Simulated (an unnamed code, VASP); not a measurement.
# ZnS in two plane-wave programs

One calculation is typed for both programs; each brings its own data sets. How far apart do they land? The cell is generated by rule, not measured, and may not be a known phase. Of the first pair: The structure shown is the start of the unnamed-code relaxation below; VASP solves that cell, so the two are compared at the walk's first step.

Method: plane waves, with VASP 6.6.1 beside it; PBE, in the unnamed code.

## Step 1: Set-up

It takes space group R3m (No. 160, trigonal). Conventional cell: a = 4.002 Å, b = 4.002 Å, c = 9.185 Å, α = 90.00°, β = 90.00°, γ = 120.00°. Zn has 4 S at 2.30 to 2.43 Å nearest. Nearest to S lie 4 Zn at 2.30 to 2.43 Å. Farther neighbours and most contacts between anions are not listed.

## Step 2: unnamed code: relaxation, PBE

The unnamed code runs on its default PAW (the set named soft_2) files.

The two programs are compared at the cell with which this relaxation starts, whose forces are those of its first step.

Contents of input.yaml:

```yaml
crystal:
  lattice:
    - [4.002, 0.0, 0.0]
    - [-2.001, 3.4658336659, 0.0]
    - [0.0, 0.0, 9.1854501667]
  atoms:
    - { symbol: Zn, position: [0.0, 0.0, 0.0] }
    - { symbol: S, position: [0.0, 0.0, 0.25] }
    - { symbol: Zn, position: [0.3333333333, 0.6666666667, 0.3333333333] }
    - { symbol: S, position: [0.3333333333, 0.6666666667, 0.5833333333] }
    - { symbol: Zn, position: [0.6666666667, 0.3333333333, 0.6666666667] }
    - { symbol: S, position: [0.6666666667, 0.3333333333, 0.9166666667] }
kpoints:
  mp_grid: { grid: [8, 8, 4] }
scf:
  occupations: { method: fixed }
  max_iter: 120
hamiltonian:
  xc: pbe
output: {}
relax:
  f_tol: 0.01
  max_steps: 40
  cell: { fix: [a, b, angles] }
```

Command:

```bash
dft run input.yaml --threads 4 --pin off --max-ram 10240MiB --backend cpu --events-out ev --progress --plain --runs-dir out
```

Numbers of over 12 decimals in the logs are rounded to 6 here.

Log:

```text
Engine: dft, x86_64-unknown-linux-gnu
Pseudopotentials: kind: paw
Pseudopotential: Zn, paw, valence charge 12, recommended cutoff 420 eV (normal), Zn.paw
Pseudopotential: S, paw, valence charge 6, recommended cutoff 420 eV (normal), S.paw
Functional definition: PBE
  parameter kappa = 0.804
  parameter beta = 0.066725
  exchange = pbe_x(kappa = kappa, mu = beta*pi^2/3)
  correlation = pbe_c(beta = beta)
Crystal: 6 atoms, lattice volume = 127.405 Å³
Basis set: ecut = 420 eV, 2551 PW (Γ), exchange–correlation on 54×54×128 points (8 copies of the dense FFT grid, shifted against one another)
Bands: 33, of which v1, the nominal top of the filled ones, is band 27 counted from 1 (26 counted from 0)
Symmetry: 18 space group operations
Space group: R3m (ITA 160), of the structure as read, at distance tolerance 5.0e-5 Å
k-points: 35 of 256 (time reversal used)
Non-local potential: Zn, projectors of the file, l = 0: 2, l = 1: 2, l = 2: 3, l = 3: 1
Non-local potential: S, projectors of the file, l = 0: 2, l = 1: 2, l = 2: 2
PAW form: soft (Blöchl's): semilocal exchange-correlation on the pseudo side does not see the compensation charge
PAW one-centre angular grid: Zn, 590 points (default); XC on 64 Gauss nodes
PAW one-centre angular grid: S, 110 points (default); XC on 64 Gauss nodes
Initial density: superposition of atomic densities (neutral atoms: chi_scale 0, normalization atom), corrected by the library's trained network
Initial wavefunctions: pseudopotential atomic-orbital guess
Functional: x = pbe(κ = 0.804, μ = 0.219515), c = pbe(β = 0.066725)
SCF iter   1: F=—  HF=-12668.010063 eV  |F-HF|=—  |Δ(HF+E_count)|=         —  Δρ=6.80e-4  dr2=9.37e-4  ethr=1.77e-3  ⟨swp⟩=5.2  Hψ=4276  notcnv=0  defer=116
preconditioner: auto → Resta (q_TF=auto, 2.365 Å⁻¹)  ε∞=6.5  [insulator: Δε(μ)=1.670 eV  Ē_g=10.295 eV  n_scr=36 (ndim 8)  ℏωp=24.2 eV  f_vac=0.044  ε∞_Penn≈6.5]
SCF iter   2: F=—  HF=-12668.010700 eV  |F-HF|=—  |Δ(HF+E_count)|=   6.37e-4  Δρ=4.26e-4  dr2=2.28e-4  ethr=1.73e-6  ⟨swp⟩=2.3  Hψ=2521  notcnv=0  defer=133
SCF iter   3: F=—  HF=-12668.010801 eV  |F-HF|=—  |Δ(HF+E_count)|=   1.02e-4  Δρ=2.56e-4  dr2=5.15e-5  ethr=4.23e-7  ⟨swp⟩=2.0  Hψ=2023  notcnv=0  defer=89
automatic band count: iteration 3 solves 32 bands in place of 33: the levels show a gap, and the empty bands left out lie too high to hold charge; the band table lists the bands solved (type scf.n_extra_bands for more)
SCF iter   4: F=—  HF=-12668.010755 eV  |F-HF|=—  |Δ(HF+E_count)|=   4.67e-5  Δρ=7.09e-5  dr2=5.44e-6  ethr=9.54e-8  ⟨swp⟩=2.0  Hψ=1939  notcnv=0  defer=31
SCF iter   5: F=—  HF=-12668.010760 eV  |F-HF|=—  |Δ(HF+E_count)|=   5.67e-6  Δρ=3.10e-5  dr2=1.70e-6  ethr=1.01e-8  ⟨swp⟩=2.1  Hψ=1483  notcnv=0  defer=32
SCF iter   6: F=-12668.010763 eV  HF=-12668.010763 eV  |F-HF|=1.87e-7  |Δ(HF+E_count)|=   2.92e-6  Δρ=8.41e-6  dr2=9.49e-8  ethr=1.85e-10  ⟨swp⟩=3.0  Hψ=4646  notcnv=0
SCF 1 converged in 6 iterations: F = -12668.010763 eV  dr2 = 9.49e-8
  greatest PAW one-centre occupation: 0.984 electrons in one spin orbital (limit 2), on the Zn atom at site 4 (counted from 0), in its partial waves of l = 2
relax step   1: F+E_penalty+E_count = -12668.01076339 eV  Δ(F+E_penalty+E_count) = +0.000e0 eV  max|allowed force component| = 3.537e-1 eV/Å  Δτ_max = 0.0000 Å  P = -2.749 GPa  Ω = 127.405 Å³  fix = [a, b, alpha, beta, gamma]  reactions: a -5.241, b -5.241 GPa  (6 SCF iters, dr2 threshold 1.00e-7 eV, accepted)
[...]
relax step   2: F+E_penalty+E_count = -12668.02807772 eV  Δ(F+E_penalty+E_count) = -1.731e-2 eV  max|allowed force component| = 2.263e-1 eV/Å  Δτ_max = 0.0090 Å  P = -2.981 GPa  Ω = 127.562 Å³  energy of the carried Pulay correction = -5.580e-5 eV  fix = [a, b, alpha, beta, gamma]  reactions: a -5.183, b -5.183 GPa  (6 SCF iters, dr2 threshold 6.00e-7 eV, accepted)
[...]
relax step   3: F+E_penalty+E_count = -12668.04130312 eV  Δ(F+E_penalty+E_count) = -1.323e-2 eV  max|allowed force component| = 2.767e-2 eV/Å  Δτ_max = 0.0162 Å  P = -3.308 GPa  Ω = 127.804 Å³  energy of the carried Pulay correction = -1.420e-4 eV  fix = [a, b, alpha, beta, gamma]  reactions: a -5.071, b -5.071 GPa  (6 SCF iters, dr2 threshold 6.00e-7 eV, accepted)
[...]
relax step   4: F+E_penalty+E_count = -12668.04151980 eV  Δ(F+E_penalty+E_count) = -2.167e-4 eV  max|allowed force component| = 1.111e-4 eV/Å  Δτ_max = 0.0022 Å  P = -3.374 GPa  Ω = 127.896 Å³  energy of the carried Pulay correction = -1.746e-4 eV  fix = [a, b, alpha, beta, gamma]  reactions: a -5.064, b -5.064 GPa  (5 SCF iters, dr2 threshold 1.18e-7 eV, accepted)
[...]
relax step   5: F+E_penalty+E_count = -12668.04171830 eV  Δ(F+E_penalty+E_count) = -1.985e-4 eV  max|allowed force component| = 1.037e-4 eV/Å  Δτ_max = 0.0000 Å  P = -3.375 GPa  Ω = 127.896 Å³  fix = [a, b, alpha, beta, gamma]  reactions: a -5.065, b -5.065 GPa  stress off target by 5.43e-3 GPa on what of the cell is left free  SCF on the basis re-selected at this cell (its energy is not comparable with the rows above)  (6 SCF iters)
basis re-selected at this cell: Δ(F+E_penalty+E_count) = -1.985e-4 eV, ΔP = -0.001 GPa vs the last step (what re-selecting the basis moved, of the pressure what is left beyond the Pulay correction that the steps carried, after the strain that the cell walked since its last selection, with what the two solves' SCF thresholds leave and, on support functions, any second-order correction that the steps lacked; it is no m [...]
SCF converged after 6 iterations
Free energy (F): -12668.041718 eV
Harris-Foulkes:  -12668.041718 eV  (|F-HF|=1.27e-11)
Internal energy: -12668.041718 eV  (E = F + TS)
E sigma→0 (E₀):  -12668.041718 eV
Fermi energy:    4.969672 eV
--- Per-component energies (eV) ---
  E_band       = -23.666014
  E_kinetic    = 709.289702
  E_local      = -6272.564708  (includes V_loc(G=0)·N_el)
  E_nonlocal   = 1930.233928
  E_hartree    = 2617.755295
  E_xc         = -699.942942
  E_vxc        = -414.285890  (∫ρ·V_xc dr)
  E_paw        = -7288.189778  (= ΣΔE_a)
  E_vpaw       = -1211.848494  (= ΣTr[D̂ρ^β])
  E_aug_tail   = -0.001092  (compensation charges beyond the density's cutoff)
  E_ewald      = -3664.622124
  E_smearing   = -0.000000  (= −TS)
  E_closure    = 0.000000  (closes the sum)
  Σ components = -12668.041718   (vs F -12668.041718, Δ=0.00e0)
--- Forces (eV/Å), atoms counted from 1 ---
  atom   1  Zn     0.00000000     0.00000000     0.00010387
  atom   2  S     -0.00000000    -0.00000000    -0.00010361
  atom   3  Zn     0.00000000     0.00000000     0.00010387
  atom   4  S     -0.00000000    -0.00000000    -0.00010361
  atom   5  Zn     0.00000000     0.00000000     0.00010387
  atom   6  S     -0.00000000    -0.00000000    -0.00010361
  max |Σ_I F_I| component: 7.72e-7 eV/Å
--- Stress (GPa, compression-positive) ---
       -5.065013       0.000000       0.000000
        0.000000      -5.065013      -0.000000
        0.000000      -0.000000       0.005434
  P = ⅓ Tr σ = -3.3749 GPa (-33.749 kbar)
--- Relaxed structure (4 steps of the walk, 4 accepted, 1 SCFs on fresh bases) ---
  F+E_penalty+E_count = -12668.04171830 eV   max|allowed force component| = 1.037e-4 eV/Å   (the final SCF, on the basis selected at the relaxed cell)
  cell:  # Å, volume = 127.8961 Å³
    - [4.002000, 0, 0]
    - [-2.001000, 3.465834, 0]
    - [0, 0, 9.220886]
  atoms:
    - { symbol: Zn, position: [0, 0, -0.00298854] }
    - { symbol: S, position: [0, 0, 0.252989] }
    - { symbol: Zn, position: [0.333333, 0.666667, 0.330345] }
    - { symbol: S, position: [0.333333, 0.666667, 0.586322] }
    - { symbol: Zn, position: [0.666667, 0.333333, 0.663678] }
    - { symbol: S, position: [0.666667, 0.333333, 0.919655] }
```

The job ended after 9.3 s (4 threads of Intel Xeon Platinum 8488C (Sapphire Rapids), shared host; peak memory 0.51 GiB).

## Step 3: VASP: single point, PBE, start cell, pair 1

The same cell, functional and mesh now go to VASP, with its own data sets.

Lines of VASP's logs that name or quote its potential files are left out.

Contents of INCAR:

```
SYSTEM = ZnS
PREC = Accurate
ENCUT = 400
EDIFF = 1E-06
NELM = 120
ISMEAR = 0
SIGMA = 0.01
LREAL = .FALSE.
ALGO = Normal
GGA = PE
NBANDS = 33
LORBIT = 11
LWAVE = .FALSE.
LCHARG = .FALSE.
ISIF = 2
LASPH = .TRUE.
GGA_COMPAT = .FALSE.
EFERMI = MIDGAP
KPAR = 2
```

Contents of POSCAR:

```
ZnS
1.0
    4.0020000000      0.0000000000      0.0000000000
   -2.0010000000      3.4658340000      0.0000000000
    0.0000000000      0.0000000000      9.1854500000
Zn S
3 3
Direct
    0.0000000000      0.0000000000      0.0000000000
    0.3333333333      0.6666666667      0.3333333696
    0.6666666667      0.3333333333      0.6666666304
    0.0000000000      0.0000000000      0.2500000544
    0.3333333333      0.6666666667      0.5833333152
    0.6666666667      0.3333333333      0.9166666848
```

Contents of KPOINTS:

```
Automatic mesh
0
Gamma
8 8 4
0 0 0
```

PAW data sets: Zn and S (PBE family, release 64).

Command:

```bash
mpirun -np 2 vasp_std
```

Log:

```text
[banner, memory and clock lines left out]
running    2 mpi-ranks, on    1 nodes
 distrk:  each k-point on    1 cores,    2 groups
 distr:  one band on    1 cores,    1 groups

 POSCAR found type information on POSCAR ZnS
 POSCAR found :  2 types and       6 ions
 LDA part: xc-table for (Slater+PW92), standard interpolation
 POSCAR, INCAR and KPOINTS ok, starting setup
 FFT: planning ... GRIDC
 FFT: planning ... GRID_SOFT
 FFT: planning ... GRID
 WAVECAR not read
 entering main loop
       N       E                     dE             d eps       ncg     rms          rms(c)
DAV:   1     0.359908901868E+03    0.35991E+03   -0.22159E+04  2310   0.161E+03
DAV:   2     0.182656808574E+02   -0.34164E+03   -0.33242E+03  2425   0.364E+02
DAV:   3    -0.205609268369E+02   -0.38827E+02   -0.38549E+02  2724   0.125E+02
DAV:   4    -0.216663755562E+02   -0.11054E+01   -0.11032E+01  2768   0.217E+01
DAV:   5    -0.216862041181E+02   -0.19829E-01   -0.19822E-01  2790   0.288E+00    0.107E+01
DAV:   6    -0.203411982943E+02    0.13450E+01   -0.30261E+00  3449   0.419E+01    0.849E+00
DAV:   7    -0.203908981132E+02   -0.49700E-01   -0.27696E+00  2489   0.784E+00    0.363E+00
DAV:   8    -0.203649955862E+02    0.25903E-01   -0.20274E-01  2928   0.471E+00    0.102E+00
DAV:   9    -0.203658420240E+02   -0.84644E-03   -0.28417E-02  3084   0.264E+00    0.301E-01
DAV:  10    -0.203661812875E+02   -0.33926E-03   -0.26354E-03  2655   0.450E-01    0.161E-01
DAV:  11    -0.203665476621E+02   -0.36637E-03   -0.42837E-04  2529   0.116E-01    0.948E-02
DAV:  12    -0.203665716497E+02   -0.23988E-04   -0.38243E-05  2814   0.557E-02    0.128E-02
DAV:  13    -0.203665743133E+02   -0.26635E-05   -0.70900E-06  2673   0.204E-02    0.950E-03
DAV:  14    -0.203665765120E+02   -0.21987E-05   -0.32687E-06  1953   0.899E-03    0.361E-03
DAV:  15    -0.203665765354E+02   -0.23449E-07   -0.34423E-07  1953   0.902E-03
   1 F= -.20366577E+02 E0= -.20366577E+02  d E =0.000000E+00
```

(Continued in part 2 of 2.)

[Lines on the potential files, build, host, timing and source positions are cut from VASP's logs without a mark.]

[Logs are printed without paths, hosts, clocks, repeated set-up lines and the standing remarks that a program may print on its own settings, such as how far it seeks lower states.]

[Hosts, paths, dates, database ids (printed as entryN), source tags and the programs' standing remarks are cut or masked in the printed files.]

[VASP runs that did not converge can be left out without a line of their own.]
